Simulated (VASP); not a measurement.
OSZICAR of a static VASP run on a slab of Ge on CeO₂ (cell Ce₃Ge₆O₆):

**OSZICAR**
```
       N       E                     dE             d eps       ncg     rms          rms(c)
DAV:   1    -0.107111225721E+03   -0.10711E+03   -0.21261E+01  1696   0.101E+01    0.311E+01
DAV:   2    -0.153310810078E+04   -0.14260E+04   -0.14580E+04  1629   0.451E+02    0.355E+02
DAV:   3    -0.126765592270E+04    0.26545E+03   -0.36780E+03  1664   0.273E+02    0.100E+02
DAV:   4    -0.338380402278E+02    0.12338E+04   -0.77982E+03  1569   0.202E+02    0.452E+02
DAV:   5    -0.182360553617E+03   -0.14852E+03   -0.15538E+03  1558   0.163E+02    0.135E+02
DAV:   6    -0.114405017905E+03    0.67956E+02   -0.75871E+02  1440   0.129E+02    0.457E+01
DAV:   7    -0.135414832534E+03   -0.21010E+02   -0.72946E+02  1554   0.877E+01    0.640E+01
DAV:   8    -0.118943988145E+03    0.16471E+02   -0.87967E+01  1416   0.598E+01    0.233E+01
DAV:   9    -0.114430783490E+03    0.45132E+01   -0.30466E+01  1491   0.212E+01    0.235E+01
DAV:  10    -0.112959193765E+03    0.14716E+01   -0.10243E+01  1648   0.122E+01    0.162E+01
DAV:  11    -0.109058398518E+03    0.39008E+01   -0.73744E+00  1544   0.128E+01    0.199E+01
DAV:  12    -0.105168515348E+03    0.38899E+01   -0.74503E+00  1560   0.100E+01    0.994E+00
DAV:  13    -0.103136887982E+03    0.20316E+01   -0.59017E+00  1592   0.110E+01    0.537E+00
DAV:  14    -0.103732198415E+03   -0.59531E+00   -0.37018E+00  1512   0.811E+00    0.670E+00
DAV:  15    -0.103134670689E+03    0.59753E+00   -0.84679E-01  1456   0.567E+00    0.514E+00
DAV:  16    -0.103116749075E+03    0.17922E-01   -0.20580E+00  1416   0.568E+00    0.733E+00
DAV:  17    -0.102937629717E+03    0.17912E+00   -0.20982E-01  1536   0.222E+00    0.647E+00
DAV:  18    -0.102782363976E+03    0.15527E+00   -0.61641E-02  1720   0.125E+00    0.443E+00
DAV:  19    -0.102507541720E+03    0.27482E+00   -0.87053E-01  1376   0.400E+00    0.428E+00
DAV:  20    -0.102481704638E+03    0.25837E-01   -0.14374E-01  1592   0.201E+00    0.382E+00
DAV:  21    -0.102455500566E+03    0.26204E-01   -0.13777E-01  1504   0.192E+00    0.299E+00
DAV:  22    -0.102430988141E+03    0.24512E-01   -0.19829E-01  1536   0.230E+00    0.227E+00
DAV:  23    -0.102406439111E+03    0.24549E-01   -0.11326E-01  1360   0.171E+00    0.226E+00
DAV:  24    -0.102412189976E+03   -0.57509E-02   -0.33922E-02  1381   0.823E-01    0.223E+00
DAV:  25    -0.102393789979E+03    0.18400E-01   -0.25287E-01  1304   0.208E+00    0.222E+00
DAV:  26    -0.102377788657E+03    0.16001E-01   -0.13709E-01  1408   0.151E+00    0.180E+00
DAV:  27    -0.102367767050E+03    0.10022E-01   -0.24946E-02  1488   0.817E-01    0.169E+00
DAV:  28    -0.102349304651E+03    0.18462E-01   -0.64961E-03  1456   0.522E-01    0.153E+00
DAV:  29    -0.102344499830E+03    0.48048E-02   -0.17521E-03  1608   0.188E-01    0.149E+00
DAV:  30    -0.102332468492E+03    0.12031E-01   -0.13905E-03  1616   0.308E-01    0.143E+00
DAV:  31    -0.102294012410E+03    0.38456E-01   -0.10668E-02  1456   0.118E+00    0.132E+00
DAV:  32    -0.102238884100E+03    0.55128E-01   -0.57984E-02  1512   0.214E+00    0.947E-01
DAV:  33    -0.102222751317E+03    0.16133E-01   -0.41579E-02  1414   0.111E+00    0.806E-01
DAV:  34    -0.102220668378E+03    0.20829E-02   -0.98360E-03  1432   0.382E-01    0.782E-01
DAV:  35    -0.102214671824E+03    0.59966E-02   -0.65104E-03  1488   0.532E-01    0.839E-01
DAV:  36    -0.102198778269E+03    0.15894E-01   -0.16535E-02  1560   0.109E+00    0.828E-01
DAV:  37    -0.102193741869E+03    0.50364E-02   -0.17584E-02  1368   0.577E-01    0.553E-01
DAV:  38    -0.102190242503E+03    0.34994E-02   -0.34367E-03  1504   0.327E-01    0.444E-01
DAV:  39    -0.102186661520E+03    0.35810E-02   -0.38420E-03  1656   0.516E-01    0.387E-01
DAV:  40    -0.102184839435E+03    0.18221E-02   -0.51987E-03  1504   0.433E-01    0.316E-01
DAV:  41    -0.102184651409E+03    0.18803E-03   -0.20661E-03  1496   0.243E-01    0.336E-01
DAV:  42    -0.102184490220E+03    0.16119E-03   -0.36975E-04  1696   0.135E-01    0.330E-01
DAV:  43    -0.102183969191E+03    0.52103E-03   -0.26986E-04  1576   0.197E-01    0.356E-01
DAV:  44    -0.102184230568E+03   -0.26138E-03   -0.25210E-04  1376   0.123E-01    0.333E-01
DAV:  45    -0.102184206403E+03    0.24165E-04   -0.30002E-04  1480   0.125E-01    0.309E-01
DAV:  46    -0.102183978769E+03    0.22763E-03   -0.15397E-04  1480   0.101E-01    0.318E-01
DAV:  47    -0.102179071253E+03    0.49075E-02   -0.30459E-02  1376   0.111E+00    0.894E-01
DAV:  48    -0.102185332082E+03   -0.62608E-02   -0.84669E-03  1519   0.540E-01    0.894E-01
DAV:  49    -0.102191708645E+03   -0.63766E-02    0.32014E-03  1576   0.962E-01    0.780E-01
DAV:  50    -0.102190390136E+03    0.13185E-02   -0.60447E-03  1528   0.543E-01    0.690E-01
DAV:  51    -0.102191504490E+03   -0.11144E-02   -0.63891E-03  1584   0.631E-01    0.612E-01
DAV:  52    -0.102185249880E+03    0.62546E-02   -0.32019E-02  1351   0.103E+00    0.297E-01
DAV:  53    -0.102185291099E+03   -0.41219E-04   -0.27267E-03  1456   0.235E-01    0.249E-01
DAV:  54    -0.102184593745E+03    0.69735E-03   -0.68151E-04  1696   0.250E-01    0.213E-01
DAV:  55    -0.102184143981E+03    0.44976E-03   -0.16133E-03  1408   0.197E-01    0.171E-01
DAV:  56    -0.102184072681E+03    0.71300E-04   -0.56140E-04  1496   0.109E-01    0.155E-01
DAV:  57    -0.102184524759E+03   -0.45208E-03   -0.20990E-03  1351   0.265E-01    0.210E-01
DAV:  58    -0.102184554567E+03   -0.29808E-04   -0.65551E-04  1408   0.195E-01    0.175E-01
DAV:  59    -0.102184706074E+03   -0.15151E-03   -0.12526E-03  1440   0.164E-01    0.153E-01
DAV:  60    -0.102184714586E+03   -0.85120E-05   -0.39953E-04  1336   0.823E-02    0.130E-01
DAV:  61    -0.102184611466E+03    0.10312E-03   -0.29369E-05  1464   0.483E-02    0.134E-01
DAV:  62    -0.102184728678E+03   -0.11721E-03   -0.42965E-04  1648   0.159E-01    0.102E-01
DAV:  63    -0.102185047837E+03   -0.31916E-03   -0.20779E-04  1456   0.133E-01    0.957E-02
DAV:  64    -0.102185539029E+03   -0.49119E-03   -0.33220E-04  1648   0.184E-01    0.978E-02
DAV:  65    -0.102185524486E+03    0.14543E-04   -0.27223E-04  1311   0.612E-02    0.952E-02
DAV:  66    -0.102185524249E+03    0.23680E-06   -0.18332E-05  1512   0.180E-02    0.943E-02
DAV:  67    -0.102185400034E+03    0.12422E-03   -0.17156E-04  1271   0.702E-02    0.115E-01
DAV:  68    -0.102185511443E+03   -0.11141E-03   -0.49225E-05  1392   0.472E-02    0.118E-01
DAV:  69    -0.102185573688E+03   -0.62244E-04   -0.11309E-05  1207   0.238E-02    0.120E-01
DAV:  70    -0.102185726168E+03   -0.15248E-03   -0.25726E-05  1408   0.409E-02    0.123E-01
DAV:  71    -0.102185831254E+03   -0.10509E-03   -0.32452E-05  1408   0.360E-02    0.132E-01
DAV:  72    -0.102185777511E+03    0.53743E-04   -0.24078E-05  1334   0.285E-02    0.130E-01
DAV:  73    -0.102185792988E+03   -0.15478E-04   -0.43725E-06  1000   0.106E-02    0.130E-01
DAV:  74    -0.102185787347E+03    0.56409E-05   -0.41107E-07   670   0.591E-03    0.130E-01
DAV:  75    -0.102185900321E+03   -0.11297E-03   -0.12928E-05  1040   0.336E-02    0.133E-01
DAV:  76    -0.102185889373E+03    0.10948E-04   -0.34543E-06   975   0.963E-03    0.132E-01
DAV:  77    -0.102185919199E+03   -0.29826E-04   -0.37710E-05  1312   0.305E-02    0.132E-01
DAV:  78    -0.102185672543E+03    0.24666E-03   -0.30054E-05  1416   0.702E-02    0.126E-01
DAV:  79    -0.102185512531E+03    0.16001E-03   -0.49190E-05  1520   0.532E-02    0.123E-01
DAV:  80    -0.102185414824E+03    0.97707E-04   -0.34470E-05  1480   0.358E-02    0.120E-01
DAV:  81    -0.102185428575E+03   -0.13751E-04   -0.11570E-05  1119   0.144E-02    0.122E-01
DAV:  82    -0.102185622395E+03   -0.19382E-03   -0.17636E-05  1288   0.581E-02    0.128E-01
DAV:  83    -0.102185567013E+03    0.55382E-04   -0.66006E-06  1064   0.215E-02    0.127E-01
DAV:  84    -0.102185496235E+03    0.70778E-04   -0.16877E-06   824   0.222E-02    0.126E-01
DAV:  85    -0.102185364322E+03    0.13191E-03   -0.15234E-05  1200   0.422E-02    0.123E-01
DAV:  86    -0.102185297135E+03    0.67186E-04   -0.18917E-05  1368   0.280E-02    0.122E-01
DAV:  87    -0.102183692384E+03    0.16048E-02   -0.22291E-03  1664   0.674E-01    0.138E-01
DAV:  88    -0.102183471335E+03    0.22105E-03   -0.20870E-03  1448   0.256E-01    0.130E-01
DAV:  89    -0.102183178657E+03    0.29268E-03   -0.54652E-04  1528   0.160E-01    0.128E-01
DAV:  90    -0.102183520631E+03   -0.34197E-03   -0.34144E-04  1432   0.173E-01    0.138E-01
DAV:  91    -0.102183798680E+03   -0.27805E-03   -0.22752E-04  1776   0.180E-01    0.141E-01
DAV:  92    -0.102182766716E+03    0.10320E-02   -0.84032E-04  1616   0.498E-01    0.157E-01
DAV:  93    -0.102183600042E+03   -0.83333E-03    0.52052E-04  1711   0.446E-01    0.789E-02
DAV:  94    -0.102183957214E+03   -0.35717E-03   -0.89329E-04  1592   0.246E-01    0.748E-02
DAV:  95    -0.102184119577E+03   -0.16236E-03   -0.58616E-04  1327   0.104E-01    0.862E-02
DAV:  96    -0.102184126495E+03   -0.69183E-05   -0.87099E-05  1368   0.419E-02    0.811E-02
DAV:  97    -0.102183968785E+03    0.15771E-03   -0.48744E-05  1325   0.881E-02    0.789E-02
DAV:  98    -0.102184445132E+03   -0.47635E-03   -0.22067E-04  1664   0.238E-01    0.871E-02
DAV:  99    -0.102184323823E+03    0.12131E-03   -0.50122E-05  1407   0.672E-02    0.876E-02
DAV: 100    -0.102184004640E+03    0.31918E-03   -0.10777E-04  1544   0.151E-01
   1 F= -.10218400E+03 E0= -.10218357E+03  d E =-.131880E-02
```

Problem. Which electronic solver shows in the log?

Solution. It is blocked Davidson (ALGO = Normal, or the opening steps of other solvers). The INCAR had ALGO = Normal.

Problem. How was spin treated?

Solution. Without spin polarisation: there is no mag entry.

Problem. Can the final energy be trusted as converged?

Solution. The run did not converge; its last values are not results. It stopped with EDIFF = 1E-6, NELM = 100 (PBE GGA, plane waves, VASP's PBE PAW potentials (set 64)). The electronic steps ran out before dE and d eps were both below EDIFF in the same step (at step 66 dE was, but d eps was not).

The cell is a stack of two materials on one in-plane lattice. The run is not spin-polarised, so no magnetic state was tried.
